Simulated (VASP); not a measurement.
# WCl5 in VASP: notebook

The runs below take WCl5 through relaxation of cell and atoms, single point, with PBE.

Everything below comes from runs of VASP 6.6.1. Logs are shortened: lines on timing, memory, paths and dates and some standing lists are left out, and cuts for length are marked.

### 1 The cell of the first run

Symmetry: P6/mmm, No. 191, hexagonal system. The conventional cell has a = 4.258 Å, b = 4.258 Å, c = 10.488 Å, α = 90.00°, β = 90.00°, γ = 120.00°. Within 2.8 Å of W (site symmetry 6/mmm) lie 6 Cl at 2.13 Å. Within 3.2 Å of Cl (site symmetry -6m2) lie 3 Cl at 2.46 Å. Cl (site symmetry mmm) has 2 W at 2.13 Å and 4 Cl at 2.13 Å within 2.8 Å.

The cell was generated, and may not be a known phase.

### 2 Relaxation of cell and atoms, PBE

INCAR reads:

```
PREC = Accurate ; ENCUT = 500
EDIFF = 1E-7 ; ISMEAR = 0
SIGMA = 0.15 ; LREAL = F
LASPH = T ; NELM = 120
ALGO = Normal ; ISIF = 3
LWAVE = F ; LCHARG = F
GGA = PE ; IBRION = 2
NSW = 36 ; EDIFFG = -0.08
GGA_COMPAT = F ; NELMIN = 4
```

KPOINTS reads:

```
regular mesh
0
Gamma
  3 3 1
```

POSCAR reads:

```
WCl5
1.0
    4.2578562700      0.0000000000      0.0000000000
   -2.1289281400      3.6874117000      0.0000000000
    0.0000000000      0.0000000000     10.4879944900
W Cl
1 5
Direct
    0.0000000000      0.0000000000      0.0000000000
    0.3333333300      0.6666666700      0.5000000000
    0.6666666700      0.3333333300      0.5000000000
    0.5000000000      0.0000000000      0.0000000000
    0.0000000000      0.5000000000      0.0000000000
    0.5000000000      0.5000000000      0.0000000000
```

Potentials or basis: VASP PAW PBE potentials, release 64 (W_sv, Cl).

Run with:

```sh
> cat potpaw_PBE.64/W_sv/POTCAR potpaw_PBE.64/Cl/POTCAR > POTCAR
> mpirun -np 1 vasp_std > vasp.out
```

OUTCAR:

```text
PREC = Accurate
   ENCUT = 500
   EDIFF = 1E-7
   ISMEAR = 0
   LREAL = F
   LASPH = T
   NELM = 120
   ISIF = 3
   GGA = PE
   IBRION = 2
   NSW = 36
   EDIFFG = -0.08
   NELMIN = 4

 ion  position               nearest neighbor table
   1  0.000  0.000  0.000-   4 2.13   4 2.13   6 2.13   6 2.13   5 2.13   5 2.13
   2  0.333  0.667  0.500-   3 2.46   3 2.46   3 2.46
   3  0.667  0.333  0.500-   2 2.46   2 2.46   2 2.46
   4  0.500  0.000  0.000-   1 2.13   1 2.13   5 2.13   5 2.13   6 2.13   6 2.13
   5  0.000  0.500  0.000-   6 2.13   6 2.13   4 2.13   4 2.13   1 2.13   1 2.13
   6  0.500  0.500  0.000-   5 2.13   5 2.13   1 2.13   1 2.13   4 2.13   4 2.13

  LATTYP: Found a hexagonal cell.
 ALAT       =     4.2578562700
 C/A-ratio  =     2.4632100815

  Lattice vectors:

 A1 = (   4.2578562700,   0.0000000000,   0.0000000000)
 A2 = (  -2.1289281400,   3.6874117000,   0.0000000000)
 A3 = (   0.0000000000,   0.0000000000,  10.4879944900)

Analysis of symmetry for initial positions (statically):
=====================================================================
 Subroutine PRICEL returns:
 Original cell was already a primitive cell.

 Routine SETGRP: Setting up the symmetry group for a
 hexagonal supercell.

 Subroutine GETGRP returns: Found 24 space group operations
 (whereof 24 operations were pure point group operations)
 out of a pool of 24 trial point group operations.

The static configuration has the point symmetry D_6h.

Analysis of symmetry for dynamics (positions and initial velocities):
=====================================================================
 Subroutine PRICEL returns:
 Original cell was already a primitive cell.

 Routine SETGRP: Setting up the symmetry group for a
 hexagonal supercell.

 Subroutine GETGRP returns: Found 24 space group operations
 (whereof 24 operations were pure point group operations)
 out of a pool of 24 trial point group operations.

The dynamic configuration has the point symmetry D_6h.

 Subroutine INISYM returns: Found 24 space group operations
 (whereof 24 operations are pure point group operations),
 and found     1 'primitive' translations

----------------------------------------------------------------------------------------

                                     Primitive cell

  volume of cell :     164.6664

  direct lattice vectors                    reciprocal lattice vectors
     4.257856270  0.000000000  0.000000000     0.234859971  0.135596468  0.000000000
    -2.128928140  3.687411700  0.000000000     0.000000000  0.271192935  0.000000000
     0.000000000  0.000000000 10.487994490     0.000000000  0.000000000  0.095347113

  length of vectors
     4.257856270  4.257856276 10.487994490     0.271192935  0.271192935  0.095347113

  position of ions in fractional coordinates (direct lattice)
     0.000000000  0.000000000  0.000000000
     0.333333330  0.666666670  0.500000000
     0.666666670  0.333333330  0.500000000
     0.500000000  0.000000000  0.000000000
     1.000000000  0.500000000  0.000000000
     0.500000000  0.500000000  0.000000000

  ion indices of the primitive-cell ions
   primitive index   ion index
                 1           1
                 2           2
                 3           3
                 4           4
                 5           5
                 6           6

----------------------------------------------------------------------------------------

 KPOINTS: regular mesh

Automatic generation of k-mesh.
 Grid dimensions read from file:
 generate k-points for:    3    3    1

 Generating k-lattice:

  Cartesian coordinates                     Fractional coordinates (reciprocal lattice)
     0.078286657  0.045198823  0.000000000     0.333333333 -0.000000000  0.000000000
     0.000000000  0.090397645  0.000000000     0.000000000  0.333333333  0.000000000
     0.000000000  0.000000000  0.095347113     0.000000000  0.000000000  1.000000000

  Length of vectors
     0.090397645  0.090397645  0.095347113

  Shift w.r.t. Gamma in fractional coordinates (k-lattice)
     0.000000000  0.000000000  0.000000000

 Subroutine IBZKPT returns following result:
 ===========================================

 Found      3 irreducible k-points:

 Following reciprocal coordinates:
            Coordinates               Weight
  0.000000  0.000000  0.000000      1.000000
  0.333333  0.000000  0.000000      6.000000
  0.333333  0.333333  0.000000      2.000000
   k-points           NKPTS =      3   k-points in BZ     NKDIM =      3   number of bands    NBANDS=     29
   number of dos      NEDOS =    301   number of ions     NIONS =      6
   total plane-waves  NPLWV =  81920
   dimension x,y,z NGX =    32 NGY =   32 NGZ =   80
   dimension x,y,z NGXF=    64 NGYF=   64 NGZF=  160
   ions per type =               1   5
   NGX,Y,Z   is equivalent  to a cutoff of  12.49, 12.49, 12.68 a.u.
   NGXF,Y,Z  is equivalent  to a cutoff of  24.99, 24.99, 25.36 a.u.
 SYSTEM =  unknown system
   PREC   = accura    normal or accurate (medium, high low for compatibility)
   ISTART =      0    job   : 0-new  1-cont  2-samecut
   ICHARG =      2    charge: 1-file 2-atom 10-const
   ISPIN  =      1    spin polarized calculation?
   LNONCOLLINEAR =      F non collinear calculations
   LSORBIT =      F    spin-orbit coupling
   LASPH  =      T    aspherical Exc in radial PAW
   ENCUT  =  500.0 eV  36.75 Ry    6.06 a.u.   7.76  7.76 19.12*2*pi/ulx,y,z
   NELM   =    120;   NELMIN=  4; NELMDL= -5     # of ELM steps
   EDIFF  = 0.1E-06   stopping-criterion for ELM
   LREAL  =      F    real-space projection
   EDIFFG = -.8E-01   stopping-criterion for IOM
   NSW    =     36    number of steps for IOM
   IBRION =      2    ionic relax: 0-MD 1-quasi-New 2-CG
   NFREE  =      1    steps in history (QN), initial steepest desc. (CG)
   ISIF   =      3    stress and relaxation
   ISYM   =      2    0-nonsym 1-usesym 2-fastsym
   POTIM  = 0.5000    time-step for ionic-motion
   TEBEG  =    0.0;   TEEND  =   0.0 temperature during run
   PSTRESS=    0.0 pullay stress
   NELECT =      49.0000    total number of electrons
   NUPDOWN=      -1.0000    fix difference up-down
   EMIN   =  10.00;   EMAX   =-10.00  energy-range for DOS
   EFERMI =   0.00;   METHOD = LEGACY
   ISMEAR =     0;   SIGMA  =   0.15  broadening in eV -4-tet -1-fermi 0-gaus
   EFERMI_NEDOS =   21; number of points for ismear=-14 and -15
   IALGO  =     38    algorithm
   IMIX   =      4    mixing-type and parameters
     AMIX     =   0.40;   BMIX     =  1.00
     AMIX_MAG =   1.60;   BMIX_MAG =  1.00
  volume/ion in A,a.u.               =      27.44       185.20
  Fermi-wavevector in a.u.,A,eV,Ry     =   1.092962  2.065399 16.253064  1.194566
  Thomas-Fermi vector in A             =   2.229238
   LORBIT       =      0    0 simple, 1 ext, 2 COOP (PROOUT), +10 PAW based schemes
   GGA     = PE    functional components
   LHFCALC =     F    Hartree Fock is set to
   AEXX    =    0.0000 exact exchange contribution
   IVDW    =     0    specifies the selected vdW correction
   LEPSILON=     F    determine dielectric tensor
   LRPA    =     F    only Hartree local field effects (RPA)
 conjugate gradient relaxation of ions
 non-spin polarized calculation
 Gauss-broadening in eV      SIGMA  =   0.15
  energy-cutoff  :      500.00
  volume of cell :      164.67
 maximum number of plane-waves:      4209
 NGX is ok and might be reduce to    32
   NGX = 15   NGY = 15   NGZ = 39

--------------------------------------- Ionic step        1  -------------------------------------------

 number of electron      48.9999994 magnetization

 Free energy of the ion-electron system (eV)
  ---------------------------------------------------
  ext. energy  EPLUGINS =         0.00000000
  ---------------------------------------------------
  free energy    TOTEN  =        -3.09568472 eV

  energy without entropy =       -3.03328692  energy(sigma->0) =       -3.06448582

------------------------ aborting loop because EDIFF is reached ----------------------------------------

  FORCE on cell =-STRESS in cart. coord.  units (eV):
  Direction    XX          YY          ZZ          XY          YZ          ZX
  --------------------------------------------------------------------------------------
  -------------------------------------------------------------------------------------
  Total       66.8005921     66.8005922     -0.7418684     -0.0000001      0.0000000      0.0000000
  in kB      649.9587835    649.9587851     -7.2182572     -0.0000009      0.0000000      0.0000000
  external PRESSURE =     430.8997705 kB  Pullay stress =       0.0000000 kB
[... 101 lines left out ...]
  FREE ENERGIE OF THE ION-ELECTRON SYSTEM (eV)
  ---------------------------------------------------
  free  energy   TOTEN  =       -15.0848084461 eV

  energy  without entropy=      -14.8382119257  energy(sigma->0) =      -14.96151019

 E-fermi :  -0.8872     XC(G=0):  -6.7279

 val. band max:       -0.9282666650   @ k =   0.3333   0.3333   0.0000
 cond. band min:      -0.8688786375   @ k =   0.3333   0.0000   0.0000
 fundamental gap:      0.0593880275
 Fermi energy:        -0.8871896669

 k-point     1 :       0.0000    0.0000    0.0000
  band No.  band energies     occupation
      1     -75.8588      2.00000
      2     -40.0968      2.00000
      3     -40.0968      2.00000
      4     -39.7876      2.00000
      5     -18.3134      2.00000
      6     -15.8014      2.00000
[... 85 lines left out ...]
     28       0.9780      0.00000
     29       0.9780      0.00000

[... ionic steps 4 to 9 ...]

--------------------------------------- Ionic step       10  -------------------------------------------

 number of electron      48.9999999 magnetization

------------------------ aborting loop because EDIFF is reached ----------------------------------------

  FORCE on cell =-STRESS in cart. coord.  units (eV):
  Direction    XX          YY          ZZ          XY          YZ          ZX
  --------------------------------------------------------------------------------------
  -------------------------------------------------------------------------------------
  Total       -0.0341226     -0.0341226     -0.4941794      0.0000000     -0.0000000      0.0000000
  in kB       -0.2786017     -0.2786017     -4.0348357      0.0000000     -0.0000000      0.0000000
  external PRESSURE =      -1.5306797 kB  Pullay stress =       0.0000000 kB
[... 65 lines left out ...]
  energy  without entropy=      -15.0092759410  energy(sigma->0) =      -15.11787517

--------------------------------------- Ionic step       12  -------------------------------------------

 number of electron      48.9999998 magnetization

 Free energy of the ion-electron system (eV)
  ---------------------------------------------------
  ext. energy  EPLUGINS =         0.00000000
  ---------------------------------------------------
  free energy    TOTEN  =       -15.29386920 eV

  energy without entropy =      -15.03336468  energy(sigma->0) =      -15.16361694

 E-fermi :   1.4735     XC(G=0):  -8.4293

 val. band max:        1.4457915215   @ k =   0.3333   0.0000   0.0000
 cond. band min:       1.4822841056   @ k =   0.3333   0.0000   0.0000
 fundamental gap:      0.0364925841
 Fermi energy:         1.4734902339

 k-point     1 :       0.0000    0.0000    0.0000
  band No.  band energies     occupation
      1     -73.5555      2.00000
      2     -37.7635      2.00000
      3     -37.7635      2.00000
      4     -37.5423      2.00000
      5     -15.9159      2.00000
      6     -13.3989      2.00000
[... 118 lines left out ...]
  FREE ENERGIE OF THE ION-ELECTRON SYSTEM (eV)
  ---------------------------------------------------
  free  energy   TOTEN  =       -15.2938691988 eV

  energy  without entropy=      -15.0333646841  energy(sigma->0) =      -15.16361694

 reached required accuracy - stopping structural energy minimisation
```

Run time: 6.3 min. Hardware: 1 thread of Intel Xeon 8481C, shared host; peak memory 0.28 GiB.

Results:

| Quantity | Value |
| --- | --- |
| Free energy | -15.2939 eV |
| Relaxed volume | 26.98 Å³/atom |
| Relaxed cell | a = 5.313 Å, b = 5.313 Å, c = 6.621 Å, α = 90.00°, β = 90.00°, γ = 120.00° |
| Space group after relaxing (to 0.1 Å) | P6/mmm (No. 191) |
| Energy gained by relaxing | 2033.0 meV/atom |
| Ionic steps | 12 |
| Pressure after relaxing | 0.2 GPa |
| Band gap on the k mesh | zero (an odd number of electrons rules out a gap without spin polarisation) |

Step by step:
```
step  energy change (eV)  largest force (eV/Å)  pressure (GPa)  volume (Å³)
   1              0.0000                0.0000           43.09       164.67
   2             -7.5591                0.0000           -5.06       386.74
   3            -11.9891                0.0000           -0.62       259.91
   4            -11.9960                0.0000           -0.37       257.80
   5            -11.9978                0.0000           -0.11       255.74
   6            -12.0014                0.0000           -0.11       254.44
   7            -12.0127                0.0000           -0.12       250.56
   8            -12.0362                0.0000           -0.13       242.80
   9            -12.0865                0.0000           -0.16       227.28
  10            -12.1835                0.0000           -0.15       196.23
  11            -12.1308                0.0000            1.69       134.14
  12            -12.1982                0.0000            0.24       161.88
```

Final structure:
```
W Cl
1.0
     5.31343    0.00000    0.00000
    -2.65671    4.60156    0.00000
     0.00000    0.00000    6.62078
W Cl
1 5
Direct
  0.00000 0.00000 0.00000
  0.33333 0.66667 0.50000
  0.66667 0.33333 0.50000
  0.50000 0.00000 0.00000
  0.00000 0.50000 0.00000
  0.50000 0.50000 0.00000
```

Levels at points of the mesh, in eV from the Fermi level:
| k point | band 22 | band 23 | band 24 | band 25 | band 26 | band 27 |
| --- | --- | --- | --- | --- | --- | --- |
| (0.00, 0.00, 0.00) | -0.49 | -0.31 | -0.31 | -0.22 | -0.22 | -0.21 |

Caveat: the k points lie up to 0.95 Å⁻¹ apart in the final cell, too coarse for converged energies and pressures of a metal; the highest band is partly filled, so the run has too few bands; a cell axis changed by over 15 % at a fixed basis, so the end point is rough; spin-orbit coupling is left out, which moves the levels of the heavy elements; this functional lacks dispersion, which binds layers or chains, so the pressure and a relaxed spacing across them are unreliable; an odd number of electrons without spin polarisation forces a metal; a magnetic or distorted state may lie lower.

### 3 Single point, PBE

This run uses another cell than the first one, of 40.19 Å³/atom.

INCAR reads:

```
SYSTEM = WCl5
PREC     = Accurate       ! precision mode
ENCUT    = 500            ! plane-wave cutoff, eV
EDIFF    = 1E-6           ! SCF threshold, eV
ISMEAR   = 0              ! smearing method
SIGMA    = 0.15           ! smearing width, eV
LREAL    = .False.        ! projectors in reciprocal space
LASPH    = .True.         ! aspherical terms in the spheres
NELM     = 120            ! most SCF steps
ALGO     = Normal         ! electronic algorithm
ISIF     = 2              ! what is computed and relaxed
LWAVE    = .False.        ! write WAVECAR
LCHARG   = .False.        ! write CHGCAR
GGA      = PE             ! functional
NBANDS   = 34             ! bands
GGA_COMPAT= .False.
```

KPOINTS reads:

```
regular mesh
0
Gamma
  3 3 2
  0 0 0
```

POSCAR reads:

```
WCl5
1.0
    5.4092211003     -0.0000000033      0.0000000000
   -2.7046105473      4.6845228892      0.0000000000
    0.0000000000      0.0000000000      9.5167197276
W Cl
1 5
Direct
    0.0000000000      0.0000000000      0.5000000000
    0.0000000000      0.0000000000      0.2712942375
    0.0000000000      0.0000000000      0.7287057625
    0.5000000000      0.0000000000      0.0000000000
    0.0000000000      0.5000000000      0.0000000000
    0.5000000000      0.5000000000      0.0000000000
```

Potentials or basis: VASP PAW PBE potentials, release 64 (W_sv, Cl).

Run with:

```sh
> cat potpaw_PBE.64/W_sv/POTCAR potpaw_PBE.64/Cl/POTCAR > POTCAR
> mpirun -np 1 vasp_std > vasp.out
```

OUTCAR:

```text
SYSTEM = WCl5
   PREC = Accurate
   ENCUT = 500
   EDIFF = 1E-6
   ISMEAR = 0
   LREAL = .False.
   LASPH = .True.
   NELM = 120
   ISIF = 2
   GGA = PE

 ion  position               nearest neighbor table
   1  0.000  0.000  0.500-   2 2.18   3 2.18
   2  0.000  0.000  0.271-   1 2.18
   3  0.000  0.000  0.729-   1 2.18
   4  0.500  0.000  0.000-
   5  0.000  0.500  0.000-
   6  0.500  0.500  0.000-

  LATTYP: Found a hexagonal cell.
[... 406 lines left out ...]
  --------------------------------------------------------------------------------------
  -------------------------------------------------------------------------------------
  Total        0.0314122      0.0314122     -0.0705704     -0.0000000      0.0000000      0.0000000
  in kB        0.2086993      0.2086993     -0.4688631     -0.0000000      0.0000000      0.0000000
  external PRESSURE =      -0.0171548 kB  Pullay stress =       0.0000000 kB

 VOLUME and BASIS-vectors are now :
 -----------------------------------------------------------------------------
  energy-cutoff  :      500.00
  volume of cell :      241.15
      direct lattice vectors                 reciprocal lattice vectors
     5.409221100 -0.000000003  0.000000000     0.184869500  0.106734455  0.000000000
    -2.704610547  4.684522889  0.000000000     0.000000000  0.213468911  0.000000000
     0.000000000  0.000000000  9.516719728     0.000000000  0.000000000  0.105078223

 POSITION                                       TOTAL-FORCE (eV/Angst)
 -----------------------------------------------------------------------------------
      0.00000      0.00000      4.75836        -0.000000      0.000000      0.000000
      0.00000      0.00000      2.58183         0.000000      0.000000      0.018064
      0.00000      0.00000      6.93489        -0.000000     -0.000000     -0.018064
      2.70461     -0.00000      0.00000        -0.000000      0.000000      0.000000
     -1.35231      2.34226      0.00000        -0.000000      0.000000      0.000000
      1.35231      2.34226      0.00000        -0.000000      0.000000      0.000000
 -----------------------------------------------------------------------------------
    total drift:                               -0.000000      0.000000     -0.000000

  FREE ENERGIE OF THE ION-ELECTRON SYSTEM (eV)
  ---------------------------------------------------
  free  energy   TOTEN  =       -17.8276196494 eV

  energy  without entropy=      -17.6498702836  energy(sigma->0) =      -17.73874497
```

stdout:

```text
POSCAR found type information on POSCAR W Cl
 POSCAR found :  2 types and       6 ions
 scaLAPACK will be used
 LDA part: xc-table for (Slater+PW92), standard interpolation
 POSCAR, INCAR and KPOINTS ok, starting setup
 FFT: planning ... GRIDC
 FFT: planning ... GRID_SOFT
 FFT: planning ... GRID
 WAVECAR not read
 entering main loop
```

Run time: 1.9 min. Hardware: 1 thread of Intel Xeon 8481C, shared host; peak memory 0.32 GiB.

What came out:

```
Free energy            : -17.8276 eV
Pressure               : 0.0 GPa
Largest force          : 0.018 eV/Å
Band gap on the k mesh : zero (an odd number of electrons rules out a gap without spin polarisation)
```

Forces on the atoms (eV/Å):
```
W    0.000  0.000  0.000
Cl   0.000  0.000  0.018
Cl   0.000  0.000 -0.018
Cl   0.000  0.000  0.000
Cl   0.000  0.000  0.000
Cl   0.000  0.000  0.000
```

Caveat: the k points lie up to 0.45 Å⁻¹ apart, too coarse for converged energies and pressures of a metal; spin-orbit coupling is left out, which moves the levels of the heavy elements; an odd number of electrons without spin polarisation forces a metal; a magnetic or distorted state may lie lower.

[end of part 1 of 2]

The gap in the log of VASP goes by the Fermi energy; the results here count the filled bands.